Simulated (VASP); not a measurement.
# NbNiAg (P-6m2) in VASP: a series of runs

The runs below take NbNiAg through single point, relaxation of cell and atoms, with PBE.

Everything below comes from runs of VASP 6.6.1. Logs are shortened: lines on timing, memory, paths and dates and some standing lists are left out, and cuts for length are marked.

## Step 1: The structure

The structure is hexagonal, space group P-6m2 (No. 187). Conventional cell: a = 4.443 Å, b = 4.443 Å, c = 2.691 Å, α = 90.00°, β = 90.00°, γ = 120.00°. Around Nb (site symmetry -6m2) lie 2 Nb at 2.69 Å and 6 Ag at 2.90 Å and 6 Ni at 2.90 Å. Ag (site symmetry -6m2) has 3 Ni at 2.57 Å and 2 Ag at 2.69 Å and 6 Nb at 2.90 Å as nearest neighbours. Ni (site symmetry -6m2) is surrounded by 3 Ag at 2.57 Å and 2 Ni at 2.69 Å and 6 Nb at 2.90 Å.

The cell was built by a generator and needn't be a form met in nature.

## Step 2: Single point, PBE

INCAR reads:

```
  PREC = Accurate
  ENCUT = 520
  EDIFF = 1E-7
  ISMEAR = 0
  SIGMA = 0.1
  LREAL = F
  LASPH = T
  NELM = 80
  ALGO = Normal
  ISIF = 2
  LWAVE = F
  LCHARG = F
  GGA = PE
  NBANDS = 24
```

KPOINTS reads:

```
Automatic mesh
0
Gamma
  6 6 6
```

POSCAR reads:

```
NbNiAg
1.0
    4.4432510505      0.0000000000      0.0000000000
   -2.2216255252      3.8479682851      0.0000000000
    0.0000000000      0.0000000000      2.6909814468
Nb Ag Ni
1 1 1
Direct
    0.0000000000      0.0000000000      0.0000000000
    0.3333333333      0.6666666667      0.5000000000
    0.6666666667      0.3333333333      0.5000000000
```

Potentials or basis: VASP PAW PBE potentials, release 64 (Nb_sv, Ag, Ni).

Run with:

```bash
> cat potpaw_PBE.64/Nb_sv/POTCAR potpaw_PBE.64/Ag/POTCAR potpaw_PBE.64/Ni/POTCAR > POTCAR
> mpirun -np 1 vasp_std > vasp.out
```

OUTCAR:

```text
PREC = Accurate
   ENCUT = 520
   EDIFF = 1E-7
   ISMEAR = 0
   LREAL = F
   LASPH = T
   NELM = 80
   ISIF = 2
   GGA = PE

 ion  position               nearest neighbor table
   1  0.000  0.000  0.000-   2 2.90   3 2.90   2 2.90   3 2.90   2 2.90   2 2.90   3 2.90   3 2.90
                             3 2.90   3 2.90   2 2.90   2 2.90
   2  0.333  0.667  0.500-   3 2.57   3 2.57   3 2.57   1 2.90   1 2.90   1 2.90   1 2.90   1 2.90
                             1 2.90
   3  0.667  0.333  0.500-   2 2.57   2 2.57   2 2.57   1 2.90   1 2.90   1 2.90   1 2.90   1 2.90
                             1 2.90

  LATTYP: Found a hexagonal cell.
 ALAT       =     4.4432510505
 C/A-ratio  =     0.6056334464

  Lattice vectors:

 A1 = (   4.4432510505,   0.0000000000,   0.0000000000)
 A2 = (  -2.2216255252,   3.8479682851,   0.0000000000)
 A3 = (   0.0000000000,   0.0000000000,   2.6909814468)

Analysis of symmetry for initial positions (statically):
=====================================================================
 Subroutine PRICEL returns:
 Original cell was already a primitive cell.

 Routine SETGRP: Setting up the symmetry group for a
 hexagonal supercell.

 Subroutine GETGRP returns: Found 12 space group operations
 (whereof 12 operations were pure point group operations)
 out of a pool of 24 trial point group operations.

The static configuration has the point symmetry D_3h.

Analysis of symmetry for dynamics (positions and initial velocities):
=====================================================================
 Subroutine PRICEL returns:
 Original cell was already a primitive cell.

 Routine SETGRP: Setting up the symmetry group for a
 hexagonal supercell.

 Subroutine GETGRP returns: Found 12 space group operations
 (whereof 12 operations were pure point group operations)
 out of a pool of 24 trial point group operations.

The dynamic configuration has the point symmetry D_3h.

 Subroutine INISYM returns: Found 12 space group operations
 (whereof 12 operations are pure point group operations),
 and found     1 'primitive' translations

----------------------------------------------------------------------------------------

                                     Primitive cell

  volume of cell :      46.0090

  direct lattice vectors                    reciprocal lattice vectors
     4.443251050  0.000000000  0.000000000     0.225060432  0.129938701  0.000000000
    -2.221625525  3.847968285  0.000000000     0.000000000  0.259877402  0.000000000
     0.000000000  0.000000000  2.690981447     0.000000000  0.000000000  0.371611629

  length of vectors
     4.443251050  4.443251050  2.690981447     0.259877402  0.259877402  0.371611629

  position of ions in fractional coordinates (direct lattice)
     0.000000000  0.000000000  0.000000000
     0.333333333  0.666666667  0.500000000
     0.666666667  0.333333333  0.500000000

  ion indices of the primitive-cell ions
   primitive index   ion index
                 1           1
                 2           2
                 3           3

----------------------------------------------------------------------------------------

 KPOINTS: Automatic mesh

Automatic generation of k-mesh.
 Grid dimensions read from file:
 generate k-points for:    6    6    6

 Generating k-lattice:

  Cartesian coordinates                     Fractional coordinates (reciprocal lattice)
     0.037510072  0.021656450  0.000000000     0.166666667  0.000000000  0.000000000
     0.000000000  0.043312900  0.000000000     0.000000000  0.166666667  0.000000000
     0.000000000  0.000000000  0.061935272     0.000000000  0.000000000  0.166666667

  Length of vectors
     0.043312900  0.043312900  0.061935272

  Shift w.r.t. Gamma in fractional coordinates (k-lattice)
     0.000000000  0.000000000  0.000000000

 Subroutine IBZKPT returns following result:
 ===========================================

 Found     28 irreducible k-points:

 Following reciprocal coordinates:
            Coordinates               Weight
  0.000000  0.000000  0.000000      1.000000
  0.166667 -0.000000  0.000000      6.000000
  0.333333  0.000000  0.000000      6.000000
  0.500000  0.000000  0.000000      3.000000
  0.166667  0.166667  0.000000      6.000000
  0.333333  0.166667  0.000000     12.000000
[... 16 lines left out ...]
  0.166667 -0.000000  0.500000      6.000000
  0.333333  0.000000  0.500000      6.000000
 [... further k-points ...]
   k-points           NKPTS =     28   k-points in BZ     NKDIM =     28   number of bands    NBANDS=     24
   number of dos      NEDOS =    301   number of ions     NIONS =      3
   total plane-waves  NPLWV =  25920
   dimension x,y,z NGX =    36 NGY =   36 NGZ =   20
   dimension x,y,z NGXF=    72 NGYF=   72 NGZF=   40
   ions per type =               1   1   1
   NGX,Y,Z   is equivalent  to a cutoff of  13.47, 13.47, 12.36 a.u.
   NGXF,Y,Z  is equivalent  to a cutoff of  26.94, 26.94, 24.71 a.u.
 SYSTEM =  unknown system
   PREC   = accura    normal or accurate (medium, high low for compatibility)
   ISTART =      0    job   : 0-new  1-cont  2-samecut
   ICHARG =      2    charge: 1-file 2-atom 10-const
   ISPIN  =      1    spin polarized calculation?
   LNONCOLLINEAR =      F non collinear calculations
   LSORBIT =      F    spin-orbit coupling
   LASPH  =      T    aspherical Exc in radial PAW
   ENCUT  =  520.0 eV  38.22 Ry    6.18 a.u.   8.26  8.26  5.00*2*pi/ulx,y,z
   NELM   =     80;   NELMIN=  2; NELMDL= -5     # of ELM steps
   EDIFF  = 0.1E-06   stopping-criterion for ELM
   LREAL  =      F    real-space projection
   EDIFFG = 0.1E-05   stopping-criterion for IOM
   NSW    =      0    number of steps for IOM
   IBRION =     -1    ionic relax: 0-MD 1-quasi-New 2-CG
   NFREE  =      0    steps in history (QN), initial steepest desc. (CG)
   ISIF   =      2    stress and relaxation
   ISYM   =      2    0-nonsym 1-usesym 2-fastsym
   POTIM  = 0.5000    time-step for ionic-motion
   TEBEG  =    0.0;   TEEND  =   0.0 temperature during run
   PSTRESS=    0.0 pullay stress
   NELECT =      34.0000    total number of electrons
   NUPDOWN=      -1.0000    fix difference up-down
   EMIN   =  10.00;   EMAX   =-10.00  energy-range for DOS
   EFERMI =   0.00;   METHOD = LEGACY
   ISMEAR =     0;   SIGMA  =   0.10  broadening in eV -4-tet -1-fermi 0-gaus
   EFERMI_NEDOS =   21; number of points for ismear=-14 and -15
   IALGO  =     38    algorithm
   IMIX   =      4    mixing-type and parameters
     AMIX     =   0.40;   BMIX     =  1.00
     AMIX_MAG =   1.60;   BMIX_MAG =  1.00
  volume/ion in A,a.u.               =      15.34       103.49
  Fermi-wavevector in a.u.,A,eV,Ry     =   1.480085  2.796956 29.805643  2.190653
  Thomas-Fermi vector in A             =   2.594163
   LORBIT       =      0    0 simple, 1 ext, 2 COOP (PROOUT), +10 PAW based schemes
   GGA     = PE    functional components
   LHFCALC =     F    Hartree Fock is set to
   AEXX    =    0.0000 exact exchange contribution
   IVDW    =     0    specifies the selected vdW correction
   LEPSILON=     F    determine dielectric tensor
   LRPA    =     F    only Hartree local field effects (RPA)
 non-spin polarized calculation
 Gauss-broadening in eV      SIGMA  =   0.10
  energy-cutoff  :      520.00
  volume of cell :       46.01
 maximum number of plane-waves:      1266
 NGX is ok and might be reduce to    36
   NGX = 17   NGY = 17   NGZ = 11

 number of electron      34.0000003 magnetization

 Free energy of the ion-electron system (eV)
  ---------------------------------------------------
  ext. energy  EPLUGINS =         0.00000000
  ---------------------------------------------------
  free energy    TOTEN  =       -18.00952455 eV

  energy without entropy =      -17.99177939  energy(sigma->0) =      -18.00065197

 E-fermi :   9.7741     XC(G=0): -12.5956

 val. band max:        9.7672732272   @ k =   0.5000   0.0000   0.1667
 cond. band min:       9.7777760436   @ k =   0.3333   0.1667   0.5000
 fundamental gap:      0.0105028164
 Fermi energy:         9.7741223041

 k-point     1 :       0.0000    0.0000    0.0000
  band No.  band energies     occupation
      1     -45.1213      2.00000
      2     -21.2225      2.00000
      3     -21.2225      2.00000
      4     -20.2480      2.00000
      5       2.2480      2.00000
      6       3.4833      2.00000
[... 16 lines left out ...]
     23      16.1442      0.00000
     24      18.4805      0.00000

 k-point     2 :       0.1667   -0.0000    0.0000
  band No.  band energies     occupation
      1     -45.1211      2.00000
      2     -21.2267      2.00000
      3     -21.2229      2.00000
      4     -20.2481      2.00000
      5       2.5878      2.00000
      6       3.5193      2.00000
[... 16 lines left out ...]
     23      15.8960      0.00000
     24      19.4989      0.00000

 k-point     3 :       0.3333    0.0000    0.0000
  band No.  band energies     occupation
      1     -45.1207      2.00000
      2     -21.2351      2.00000
      3     -21.2238      2.00000
      4     -20.2482      2.00000
      5       3.3243      2.00000
      6       3.6945      2.00000
[... 16 lines left out ...]
     23      17.1749      0.00000
     24      20.7255      0.00000

 k-point     4 :       0.5000    0.0000    0.0000
  band No.  band energies     occupation
      1     -45.1205      2.00000
      2     -21.2393      2.00000
      3     -21.2243      2.00000
      4     -20.2483      2.00000
      5       3.4634      2.00000
      6       3.7881      2.00000
[... 16 lines left out ...]
     23      17.6821      0.00000
     24      22.4672      0.00000

 k-point     5 :       0.1667    0.1667    0.0000
  band No.  band energies     occupation
      1     -45.1208      2.00000
      2     -21.2321      2.00000
      3     -21.2245      2.00000
      4     -20.2482      2.00000
      5       3.1509      2.00000
      6       3.6173      2.00000
[... 16 lines left out ...]
     23      17.2964      0.00000
     24      19.6549      0.00000

 k-point     6 :       0.3333    0.1667    0.0000
  band No.  band energies     occupation
      1     -45.1205      2.00000
      2     -21.2368      2.00000
      3     -21.2267      2.00000
      4     -20.2483      2.00000
      5       3.4619      2.00000
      6       3.8176      2.00000
[... 16 lines left out ...]
     23      18.5896      0.00000
     24      20.9250      0.00000
[... 379 lines left out ...]
 k-point    21 :       0.3333    0.3333    0.3333
  band No.  band energies     occupation
      1     -44.9735      2.00000
      2     -21.3767      2.00000
      3     -21.0927      2.00000
      4     -21.0912      2.00000
      5       4.1255      2.00000
      6       4.3531      2.00000
[... 16 lines left out ...]
     23      18.8257      0.00000
     24      19.3545      0.00000

 k-point    22 :       0.0000    0.0000    0.5000
  band No.  band energies     occupation
      1     -44.9236      2.00000
      2     -21.7289      2.00000
      3     -21.0367      2.00000
      4     -21.0367      2.00000
      5       3.8761      2.00000
      6       3.8761      2.00000
[... 16 lines left out ...]
     23      16.8555      0.00000
     24      17.1036      0.00000

 k-point    23 :       0.1667   -0.0000    0.5000
  band No.  band energies     occupation
      1     -44.9235      2.00000
      2     -21.7278      2.00000
      3     -21.0390      2.00000
      4     -21.0377      2.00000
      5       3.8644      2.00000
      6       3.9227      2.00000
[... 16 lines left out ...]
     23      17.1918      0.00000
     24      17.4327      0.00000

 k-point    24 :       0.3333    0.0000    0.5000
  band No.  band energies     occupation
      1     -44.9234      2.00000
      2     -21.7256      2.00000
      3     -21.0434      2.00000
      4     -21.0398      2.00000
      5       3.8290      2.00000
      6       4.0183      2.00000
[... 16 lines left out ...]
     23      17.5789      0.00000
     24      18.7316      0.00000

 [... further k-points ...]
[... 5 lines left out ...]
  --------------------------------------------------------------------------------------
  -------------------------------------------------------------------------------------
  Total       -0.0327887     -0.0327887     -0.0738837     -0.0000000     -0.0000000      0.0000000
  in kB       -1.1418047     -1.1418047     -2.5728618     -0.0000000     -0.0000000      0.0000000
  external PRESSURE =      -1.6188238 kB  Pullay stress =       0.0000000 kB

 VOLUME and BASIS-vectors are now :
 -----------------------------------------------------------------------------
  energy-cutoff  :      520.00
  volume of cell :       46.01
      direct lattice vectors                 reciprocal lattice vectors
     4.443251050  0.000000000  0.000000000     0.225060432  0.129938701  0.000000000
    -2.221625525  3.847968285  0.000000000     0.000000000  0.259877402  0.000000000
     0.000000000  0.000000000  2.690981447     0.000000000  0.000000000  0.371611629

 POSITION                                       TOTAL-FORCE (eV/Angst)
 -----------------------------------------------------------------------------------
      0.00000      0.00000      0.00000         0.000000      0.000000      0.000000
     -0.00000      2.56531      1.34549        -0.000000      0.000000      0.000000
      2.22163      1.28266      1.34549         0.000000      0.000000      0.000000
 -----------------------------------------------------------------------------------
    total drift:                               -0.000001      0.000000     -0.000000

  FREE ENERGIE OF THE ION-ELECTRON SYSTEM (eV)
  ---------------------------------------------------
  free  energy   TOTEN  =       -18.0095245498 eV

  energy  without entropy=      -17.9917793882  energy(sigma->0) =      -18.00065197
```

It took 37 s on 1 thread of Intel Xeon Platinum 8488C (Sapphire Rapids), shared host; peak memory 0.19 GiB.

Results:

| Property | Result |
| --- | --- |
| Free energy | -18.0095 eV |
| Pressure | -0.2 GPa |
| Band gap on the k mesh | none (metal or under the smearing width) |

Caveat: the k mesh is coarse (spacing up to 0.39 Å⁻¹), so the values aren't converged. Spin polarisation is off, so any magnetic state and its effect on volume and gap are missing.

[end of part 1 of 2]
